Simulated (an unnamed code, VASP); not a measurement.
## TlRu: VASP beside the unnamed code

One calculation is typed for both programs; each brings its own data sets and cutoff. How far apart do they land? The cell is generated by rule, not measured, and may not be a known phase. The cell comes out of the VASP series on this material, whose earlier steps may have relaxed, scaled or displaced it; both programs get it as it stands.

Program: the unnamed code. Level of theory: plane waves, with VASP 6.6.1 beside it; single point at r2SCAN and band structure at r2SCAN, spin-orbit coupling. Results are calculated unless marked as measured.

## Step 1: Starting point

It takes space group P6/mmm (No. 191, hexagonal). The conventional cell has a = 2.912 Å, b = 2.912 Å, c = 5.452 Å, α = 90.00°, β = 90.00°, γ = 120.00°. Nearest to Tl lie 2 Ru at 2.73 Å and 6 Tl at 2.91 Å. Nearest to Ru lie 2 Tl at 2.73 Å and 6 Ru at 2.91 Å. Farther neighbours are not listed.

As a file:

```cif
data_structure
_symmetry_space_group_name_H-M 'P6/mmm'
_symmetry_Int_Tables_number 191
_cell_length_a 2.9125
_cell_length_b 2.9125
_cell_length_c 5.4522
_cell_angle_alpha 90.000
_cell_angle_beta 90.000
_cell_angle_gamma 120.000
_cell_volume 40.05
loop_
_atom_site_label
_atom_site_type_symbol
_atom_site_symmetry_multiplicity
_atom_site_Wyckoff_symbol
_atom_site_fract_x
_atom_site_fract_y
_atom_site_fract_z
_atom_site_occupancy
Tl1 Tl 1 a 0.00000 0.00000 0.00000 1
Ru1 Ru 1 b 0.00000 0.00000 0.50000 1
```

## Step 2: VASP: single point, r2SCAN

With cell and atoms fixed, the geometry can't cause a difference; cores, projectors, grids and the points listed under the comparison can.

Lines of VASP's logs that name or quote its potential files are left out.

Input file INCAR:

```
SYSTEM = TlRu
PREC = Accurate
ENCUT = 400
EDIFF = 1E-06
NELM = 100
ISMEAR = -5
SIGMA = 0.05
LREAL = .FALSE.
ALGO = Normal
METAGGA = R2SCAN
LASPH = .TRUE.
LORBIT = 11
LWAVE = .FALSE.
LCHARG = .FALSE.
NEDOS = 2001
```

Input file POSCAR:

```
TlRu
1.0
    2.9124800895      0.0000000009      0.0000000000
   -1.4562400481      2.5222817457      0.0000000000
    0.0000000000      0.0000000000      5.4522275111
Tl Ru
1 1
Direct
    0.0000000000      0.0000000000      0.0000000000
    0.0000000000      0.0000000000      0.5000000000
```

Input file KPOINTS:

```
Automatic mesh
0
Gamma
13 13 6
0 0 0
```

PAW data sets: Tl_d and Ru_pv (PBE family, release 64).

Run with:

```console
mpirun -np 1 vasp_std
```

Numbers of over 12 decimals in the logs are rounded to 6 here.

The log of the run:

```text
[banner, memory and clock lines left out]
running    1 mpi-ranks, on    1 nodes
 distrk:  each k-point on    1 cores,    1 groups
 distr:  one band on    1 cores,    1 groups

 POSCAR found type information on POSCAR TlRu
 POSCAR found :  2 types and       2 ions
|                                                                             |
|               ----> ADVICE to this user running VASP <----                  |
|                                                                             |
|     You enforced a specific xc type in the INCAR file but a different       |
|     [... a line on the potential file left out ...]
|     I HOPE YOU KNOW WHAT YOU ARE DOING!                                     |
|                                                                             |

 LDA part: xc-table for (None), standard interpolation
 POSCAR, INCAR and KPOINTS ok, starting setup
 FFT: planning ... GRIDC
 FFT: planning ... GRID_SOFT
 FFT: planning ... GRID
 WAVECAR not read
 entering main loop
       N       E                     dE             d eps       ncg     rms          rms(c)
DAV:   1     0.989605800520E+02    0.98961E+02   -0.14407E+04  3056   0.130E+03
DAV:   2    -0.820175449013E+02   -0.18098E+03   -0.17919E+03  3196   0.370E+02
DAV:   3    -0.851106896292E+02   -0.30931E+01   -0.30511E+01  3147   0.500E+01
DAV:   4    -0.851408653709E+02   -0.30176E-01   -0.30062E-01  3411   0.446E+00
DAV:   5    -0.851414170047E+02   -0.55163E-03   -0.54753E-03  3139   0.579E-01    0.108E+01
DAV:   6    -0.763758614054E+02    0.87656E+01   -0.88762E+00  2888   0.287E+01    0.526E+00
DAV:   7    -0.762449726972E+02    0.13089E+00   -0.19140E+00  2923   0.683E+00    0.468E+00
DAV:   8    -0.762318813105E+02    0.13091E-01   -0.94240E-02  2935   0.215E+00    0.206E+00
DAV:   9    -0.762323004489E+02   -0.41914E-03   -0.15762E-02  2930   0.108E+00    0.158E-01
DAV:  10    -0.762324230354E+02   -0.12259E-03   -0.59494E-04  3395   0.202E-01    0.771E-02
DAV:  11    -0.762324946863E+02   -0.71651E-04   -0.21849E-04  3042   0.131E-01    0.197E-02
DAV:  12    -0.762325059648E+02   -0.11279E-04   -0.17607E-05  3341   0.324E-02    0.679E-03
DAV:  13    -0.762325083661E+02   -0.24013E-05   -0.30838E-06  2385   0.140E-02    0.212E-03
DAV:  14    -0.762325077917E+02    0.57441E-06   -0.18551E-07  1500   0.434E-03
   1 F= -.76232508E+02 E0= -.76232508E+02  d E =0.000000E+00
|                                                                             |
|           W    W    AA    RRRRR   N    N  II  N    N   GGGG   !!!           |
|           W    W   A  A   R    R  NN   N  II  NN   N  G    G  !!!           |
|           W    W  A    A  R    R  N N  N  II  N N  N  G       !!!           |
|           W WW W  AAAAAA  RRRRR   N  N N  II  N  N N  G  GGG   !            |
|           WW  WW  A    A  R   R   N   NN  II  N   NN  G    G                |
|           W    W  A    A  R    R  N    N  II  N    N   GGGG   !!!           |
|                                                                             |
|     Tetrahedron method does not include variations of the Fermi             |
|     occupations, so forces and stress will be inaccurate. We suggest        |
|     using a different smearing scheme ISMEAR = 1 or 2 for metals in         |
|     relaxations.                                                            |
|                                                                             |
```

OUTCAR, selected parts (step 2):

```text
ion  position               nearest neighbor table
   1  0.000  0.000  0.000-   2 2.73   2 2.73
   2  0.000  0.000  0.500-   1 2.73   1 2.73

  LATTYP: Found a hexagonal cell.
 ALAT       =     2.9124800895
 C/A-ratio  =     1.8720222434

 Subroutine GETGRP returns: Found 24 space group operations
 (whereof 24 operations were pure point group operations)

The static configuration has the point symmetry D_6h.

 Found     84 irreducible k-points:

   k-points           NKPTS =     84   k-points in BZ     NKDIM =     84   number of bands    NBANDS=     17

   dimension x,y,z NGX =    20 NGY =   20 NGZ =   36
   dimension x,y,z NGXF=    40 NGYF=   40 NGZF=   72

   ENCUT  =  400.0 eV  29.40 Ry    5.42 a.u.   4.75  4.75  8.89*2*pi/ulx,y,z

   NELECT =      27.0000    total number of electrons

 k-points in reciprocal lattice and weights: Automatic mesh
   0.00000000  0.00000000  0.00000000       0.001
   0.07692308  0.00000000  0.00000000       0.006
   0.15384615  0.00000000  0.00000000       0.006
   0.23076923  0.00000000  0.00000000       0.006
   0.30769231  0.00000000  0.00000000       0.006
   0.38461538  0.00000000  0.00000000       0.006
   0.46153846  0.00000000  0.00000000       0.006
   0.07692308  0.07692308  0.00000000       0.006
   0.15384615  0.07692308  0.00000000       0.012
[...]
0.38461538  0.23076923  0.50000000       0.006
   0.30769231  0.30769231  0.50000000       0.006

 average (electrostatic) potential at core
       1 -87.2674       2 -75.3086

 E-fermi :   8.8386

 k-point     1 :       0.0000    0.0000    0.0000
  band No.  band energies     occupation
    ...
      9      -2.3158      2.00000
     10       4.6911      2.00000
     11       6.2310      2.00000
     12       7.6740      2.00000
     13       7.6740      2.00000
     14       9.2872      0.00000
     15       9.2872      0.00000
     16      10.2627      0.00000
     17      18.5486      0.00000

 k-point     2 :       0.0769    0.0000    0.0000
  band No.  band energies     occupation
    ...
      9      -2.2023      2.00000
     10       4.8687      2.00000
     11       6.3391      2.00000
     12       7.5747      2.00000
     13       7.8037      2.00000
     14       9.2552     -0.00182
     15       9.2769      0.00000
     16      10.2955      0.00000
     17      18.5489      0.00000

 k-point     3 :       0.1538    0.0000    0.0000
  band No.  band energies     occupation
    ...
      9      -1.8218      2.00000
     10       5.3428      2.00000
     11       6.5739      2.00000
     12       7.3605      2.00000
     13       8.1778      2.00000
     14       9.1678     -0.17944
     15       9.3371      0.00000
     16      10.3956      0.00000
     17      19.1730      0.00000

  Total        0.1142647      0.1142647     -0.6829655     -0.0000000     -0.0000000      0.0000000
  in kB        4.5708009      4.5708009    -27.3198830     -0.0000000     -0.0000000      0.0000000
  external PRESSURE =      -6.0594271 kB  Pullay stress =       0.0000000 kB

  energy-cutoff  :      400.00
  volume of cell :       40.05
      direct lattice vectors                 reciprocal lattice vectors
     2.912480089  0.000000001  0.000000000     0.343349987  0.198233208  0.000000000
    -1.456240048  2.522281746  0.000000000    -0.000000000  0.396466414  0.000000000
     0.000000000  0.000000000  5.452227511     0.000000000  0.000000000  0.183411275

 POSITION                                       TOTAL-FORCE (eV/Angst)
 -----------------------------------------------------------------------------------
      0.00000      0.00000      0.00000         0.000000      0.000000      0.000000
      0.00000      0.00000      2.72611         0.000000      0.000000      0.000000
 -----------------------------------------------------------------------------------
    total drift:                               -0.000000      0.000000      0.000000

  FREE ENERGIE OF THE ION-ELECTRON SYSTEM (eV)
  ---------------------------------------------------
  free  energy   TOTEN  =       -76.2325077917 eV

  energy  without entropy=      -76.2325077917  energy(sigma->0) =      -76.23250779

 total charge
# of ion       s       p       d       tot
------------------------------------------
    1        1.139   0.631   9.661  11.431
    2        0.309   6.131   5.962  12.401
--------------------------------------------------
tot          1.448   6.762  15.623  23.832

[... 3 further parts left out ...]
```

The run ends at a pressure of -0.61 GPa.

## Step 3: unnamed code: single point, r2SCAN

The unnamed code runs on its default PAW (the set named soft_2) files.

The same cell, functional, mesh and smearing now go to the unnamed code, which takes its cutoff from its data sets.

Input file input.yaml:

```yaml
crystal:
  lattice:
    - [2.9124800895, 9.0e-10, 0.0]
    - [-1.4562400481, 2.5222817457, 0.0]
    - [0.0, 0.0, 5.4522275111]
  atoms:
    - { symbol: Tl, position: [0.0, 0.0, 0.0] }
    - { symbol: Ru, position: [0.0, 0.0, 0.5] }
hamiltonian:
  xc: r2scan
  pseudopotentials: { kind: paw }
kpoints:
  mp_grid: { grid: [13, 13, 6] }
scf:
  occupations: { method: tetrahedron }
output:
  forces: true
  stress: true
```

Run with:

```console
dft run input.yaml --threads 2 --pin off --max-ram 4608MiB --backend cpu --events-out ev --progress --plain --runs-dir out
```

The log of the run:

```text
Warning: output.forces, output.stress, relax.cell or npt_langevin: where a Kohn–Sham band that disperses or a degenerate level is filled in part under the method tetrahedron, the forces or the stress that this run publishes need not agree with its energy (scf.occupations.method in the input reference, under Limitations); prefer a smearing scheme for the forces or the stress
Warning: crystal.lattice misses the space group found at crystal.symmetry.tolerance 1.0e-5 in a digit that the deck types, which is why this is a warning: making the lattice exact moves one of its numbers by a whole unit of that number's last typed decimal, or more. The operation that it misses by the most changes a squared length by the fraction 2.04e-9. The run uses the lattice that is a stretch of the typed one, with no rotation, onto the one that keeps every operation to a double's rounding (on a very oblique basis the stretch itself rounds by more); the deck's lattice vector that moved farthest moved by 1.53e-9 Å. [rest of the remark cut]
Engine: dft, aarch64-unknown-linux-gnu
Pseudopotentials: kind: paw
Pseudopotential: Tl, paw, valence charge 13, recommended cutoff 500 eV (meta_gga), Tl.paw
Pseudopotential: Ru, paw, valence charge 16, recommended cutoff 500 eV (meta_gga), Ru.paw
Functional definition: r2SCAN
  parameter k0 = 0.174
  parameter k1 = 0.065
  parameter a1 = 4.9479
  exchange = r2scan_x(k0 = k0, k1 = k1, a1 = a1)
  correlation = r2scan_c
Crystal: 2 atoms, lattice volume = 40.053 Å³
Basis set: ecut = 500 eV, 1027 PW (Γ), exchange–correlation on 96×96×160 points (64 copies of the dense FFT grid, shifted against one another)
Bands: 19, of which v1, the nominal top of the filled ones, is band 15 counted from 1 (14 counted from 0)
Symmetry: 24 space group operations
Space group: P6/mmm (ITA 191), of the structure as read, at distance tolerance 3.4e-5 Å
k-points: 84 of 1014
Non-local potential: Tl, projectors of the file, l = 0: 2, l = 1: 2, l = 2: 2, l = 3: 1
Non-local potential: Ru, projectors of the file, l = 0: 3, l = 1: 2, l = 2: 2, l = 3: 1
PAW form: soft (Blöchl's): semilocal exchange-correlation on the pseudo side does not see the compensation charge
PAW frozen core: Tl, regenerated for the run's functional (the file was generated under x = pbe(κ = 0.804, μ = 0.219515), c = pbe(β = 0.066725))
PAW frozen core: Ru, regenerated for the run's functional (the file was generated under x = pbe(κ = 0.804, μ = 0.219515), c = pbe(β = 0.066725))
PAW one-centre angular grid: Tl, 590 points (default); XC on 160 Gauss nodes
PAW one-centre angular grid: Ru, 590 points (default); XC on 160 Gauss nodes
Initial density: superposition of atomic densities (neutral atoms: chi_scale 0, normalization atom), corrected by the library's trained network
Initial wavefunctions: pseudopotential atomic-orbital guess
Functional: x = r2scan, c = r2scan; τ floored in thin density (d = 2e-4 eV/Å³)
SCF iter   1: F=—  HF=-17346.894965 eV  |F-HF|=—  |Δ(HF+E_count)|=         —  Δρ=1.01e-2  dr2=2.40e-2  dr2_τ=2.07e-2  ethr=1.77e-3  ⟨swp⟩=5.6  Hψ=7448  notcnv=0
preconditioner: auto → Kerker (q_TF=auto, 2.585 Å⁻¹)  [metal: no gap  n_scr=10 (ndim 8)  ℏωp=26.9 eV  f_vac=0.000]
SCF iter   2: F=—  HF=-17346.917064 eV  |F-HF|=—  |Δ(HF+E_count)|=   2.21e-2  Δρ=5.37e-3  dr2=8.49e-3  dr2_τ=4.50e-4  ethr=8.28e-5  ⟨swp⟩=2.0  Hψ=3485  notcnv=0  defer=12
SCF iter   3: F=—  HF=-17346.915989 eV  |F-HF|=—  |Δ(HF+E_count)|=   1.07e-3  Δρ=1.57e-3  dr2=8.65e-4  dr2_τ=2.69e-4  ethr=2.93e-5  ⟨swp⟩=2.0  Hψ=2832  notcnv=0  defer=12
SCF iter   4: F=—  HF=-17346.916025 eV  |F-HF|=—  |Δ(HF+E_count)|=   3.59e-5  Δρ=4.54e-4  dr2=9.90e-5  dr2_τ=1.00e-5  ethr=2.98e-6  ⟨swp⟩=2.2  Hψ=3067  notcnv=0  defer=12
SCF iter   5: F=—  HF=-17346.916066 eV  |F-HF|=—  |Δ(HF+E_count)|=   4.04e-5  Δρ=2.33e-4  dr2=3.56e-5  dr2_τ=5.87e-7  ethr=3.41e-7  ⟨swp⟩=2.3  Hψ=2395  notcnv=0  defer=12
SCF iter   6: F=—  HF=-17346.916085 eV  |F-HF|=—  |Δ(HF+E_count)|=   1.89e-5  Δρ=7.77e-5  dr2=5.42e-6  dr2_τ=8.23e-8  ethr=1.23e-7  ⟨swp⟩=2.1  Hψ=2418  notcnv=0  defer=12
SCF iter   7: F=—  HF=-17346.916091 eV  |F-HF|=—  |Δ(HF+E_count)|=   6.40e-6  Δρ=1.38e-5  dr2=1.45e-7  dr2_τ=3.96e-9  ethr=1.87e-8  ⟨swp⟩=2.1  Hψ=2428  notcnv=0  defer=12
SCF iter   8: F=-17346.916092 eV  HF=-17346.916092 eV  |F-HF|=1.82e-8  |Δ(HF+E_count)|=   8.63e-7  Δρ=5.49e-6  dr2=2.93e-8  dr2_τ=1.01e-9  ethr=3.45e-10  ⟨swp⟩=4.3  Hψ=5400  notcnv=0
SCF 1 converged in 8 iterations: F = -17346.916092 eV  dr2 = 2.93e-8
  greatest PAW one-centre occupation: 0.998 electrons in one spin orbital (limit 2), on the Ru atom at site 1 (counted from 0), in its partial waves of l = 1
SCF converged after 8 iterations
Stability not checked: this state was not tested for a lower state beside it, because cold or Methfessel-Paxton smearing, or corrected tetrahedra, fill the levels in a way that the test cannot read (fill_not_monotonic; see scf.lower_state_search)
Free energy (F): -17346.916092 eV
Harris-Foulkes:  -17346.916092 eV  (|F-HF|=1.82e-8)
Internal energy: -17346.916081 eV  (E = F + TS)
E sigma→0 (E₀):  -17346.916092 eV
Entropy (-TS):   -0.000010 eV (-0.005 meV/atom)
Fermi energy:    15.186777 eV
--- Per-component energies (eV) ---
  E_band       = -124.795349
  E_kinetic    = 850.059079
  E_local      = -2440.412642  (includes V_loc(G=0)·N_el)
  E_nonlocal   = 663.306247
  E_hartree    = 852.319903
  E_xc         = -401.064230
  E_vxc        = -420.705359  (∫ρ·V_xc dr)
  E_paw        = -13673.379181  (= ΣΔE_a)
  E_vpaw       = -512.182269  (= ΣTr[D̂ρ^β])
  E_aug_tail   = 0.000105  (compensation charges beyond the density's cutoff)
  E_vtau       = 30.504842  (kinetic-family band-sum trace: ∫τ·v_τ [+ j·A + Jᵃ·Aᵃ] dr)
  E_ewald      = -3198.474167
  E_core_change = 0.728805  (= ΣΔE_core)
  E_smearing   = -0.000010  (= −TS)
  E_closure    = -0.000000  (closes the sum)
  Σ components = -17346.916092   (vs F -17346.916092, Δ=0.00e0)
--- Forces (eV/Å), atoms counted from 1 ---
  atom   1  Tl     0.00000000     0.00000000     0.00000000
  atom   2  Ru     0.00000000     0.00000000     0.00000000
  max |Σ_I F_I| component: 2.05e-32 eV/Å
--- Stress (GPa, compression-positive) ---
        0.542106      -0.000000       0.000000
        0.000000       0.542106       0.000000
        0.000000       0.000000      -2.929538
  P = ⅓ Tr σ = -0.6151 GPa (-6.151 kbar)
--- Band table (eV; the first three rows and the last of 84) ---
  k-point 0: bands = [... 11 lower, 12.5821, 14.0274, 14.0274, 15.6321, 15.6321, 16.6164, 27.8958, 28.2586]
  k-point 1: bands = [... 11 lower, 12.2650, 14.0260, 14.0260, 15.6034, 15.6034, 17.5113, 26.6466, 28.3190]
  k-point 2: bands = [... 11 lower, 11.9844, 14.0232, 14.0232, 15.5466, 15.5466, 19.4129, 24.2935, 28.4549]
  k-point 83: bands = [... 11 lower, 13.3079, 13.3918, 13.5031, 13.9315, 16.6052, 17.9238, 20.4207, 21.8777]
```

Elapsed: 7.5 s, on 2 threads of Arm Neoverse N1, shared host; peak memory 0.45 GiB.

The run ends at a pressure of -0.62 GPa.

## Step 4: Side by side

Known differences besides the PAW data sets themselves: VASP keeps PBE cores, the unnamed code makes them for the functional; the data sets hold 29 valence electrons in the unnamed code (default PAW (the set named soft_2) files) and 27 in VASP; the cutoff is 500 eV in the unnamed code and 400 eV in VASP. Total energies have different zeros and are not compared.

Compared:

```
      quantity  unnamed  VASP  difference
pressure (GPa)   -0.62  -0.61       -0.01
```

The unnamed code's pressure holds a Pulay correction of 0.05 GPa; VASP's holds none.

## Step 5: unnamed code: band structure, r2SCAN, spin-orbit coupling

Levels along a path test the potential and the projectors away from the mesh points.

The cell comes out of the VASP series on this material, whose earlier steps may have relaxed, scaled or displaced it; both programs get it as it stands.

Input file input.yaml:

```yaml
crystal:
  lattice:
    - [2.9124800895, 9.0e-10, 0.0]
    - [-1.4562400481, 2.5222817457, 0.0]
    - [0.0, 0.0, 5.4522275111]
  atoms:
    - { symbol: Tl, position: [0.0, 0.0, 0.0] }
    - { symbol: Ru, position: [0.0, 0.0, 0.5] }
hamiltonian:
  xc: r2scan
  pseudopotentials: { kind: paw_fr }
magnetization:
  noncollinear: true
  spin_orbit: true
kpoints:
  mp_grid: { grid: [7, 7, 4] }
  band_path:
    path:
      - [0.0, 0.0, 0.0]
      - [0.13333, 0.0, 0.0]
      - [0.3, 0.0, 0.0]
      - [0.46667, 0.0, 0.0]
      - [0.46667, 0.06667, 0.0]
      - [0.41111, 0.17778, 0.0]
      - [0.35556, 0.28889, 0.0]
      - [0.28889, 0.28889, 0.0]
      - [0.17778, 0.17778, 0.0]
      - [0.06667, 0.06667, 0.0]
      - [0.0, 0.0, 0.03333]
      - [0.0, 0.0, 0.2]
      - [0.0, 0.0, 0.36667]
      - [0.0, 0.0, 0.5]
      - [0.16667, 0.0, 0.5]
      - [0.3, 0.0, 0.5]
      - [0.46667, 0.0, 0.5]
      - [0.46667, 0.06667, 0.5]
      - [0.41111, 0.17778, 0.5]
      - [0.35556, 0.28889, 0.5]
      - [0.28889, 0.28889, 0.5]
      - [0.17778, 0.17778, 0.5]
      - [0.06667, 0.06667, 0.5]
      - [0.5, 0.0, 0.46667]
      - [0.5, 0.0, 0.3]
      - [0.5, 0.0, 0.13333]
      - [0.33333, 0.33333, 0.0]
      - [0.33333, 0.33333, 0.16667]
      - [0.33333, 0.33333, 0.33333]
      - [0.33333, 0.33333, 0.5]
    npoints: 1
scf:
  occupations: { method: fermi_dirac, width: 0.05 }
  n_extra_bands: 14
output:
  forces: true
  stress: true
  eigenvalues: true
```

The log of the run:

```text
[...]
non-collinear run that drives no moment, with spin-orbit: no starting moment large enough to seed its density (crystal.atoms[].spin), no starting occupations that ask for one, no magnetisation constraint and no magnetic field, so the semilocal B_xc is pinned to zero
Crystal: 2 atoms, lattice volume = 40.053 Å³
[...]
k-point 1: bands = [... 25 lower, 13.6421, 13.9221, 13.9221, 15.3520, 15.3520, 15.5277, 15.5277, 18.3766, ... 10 higher]
  k-point 2: bands = [... 25 lower, 13.6392, 13.9190, 13.9190, 15.2957, 15.2957, 15.4718, 15.4718, 21.2844, ... 10 higher]
  k-point 23: bands = [... 25 lower, 13.3134, 13.5176, 13.5176, 13.8139, 13.8139, 16.5046, 16.5046, 18.7784, ... 10 higher]
[key lines of the parts left out:]
SCF converged after 9 iterations
Magnetization: |M| = 0.0000 μB,  M = (+0.0000, +0.0000, +0.0000) μB
Free energy (F): -17307.610084 eV
Fermi energy:    15.051742 eV
P = ⅓ Tr σ = -0.6624 GPa (-6.624 kbar)
```

Run time: 34 s. Hardware: 2 threads; peak memory 0.59 GiB; 66 s of CPU time.

[end of part 1 of 2]

[Lines on the potential files, build, host, timing and source positions are cut from VASP's logs without a mark.]

[Logs are printed without paths, hosts, clocks, repeated set-up lines and the standing remarks that a program may print on its own settings, such as how far it seeks lower states.]

[Hosts, paths, dates, database ids (printed as entryN), source tags and the programs' standing remarks are cut or masked in the printed files.]
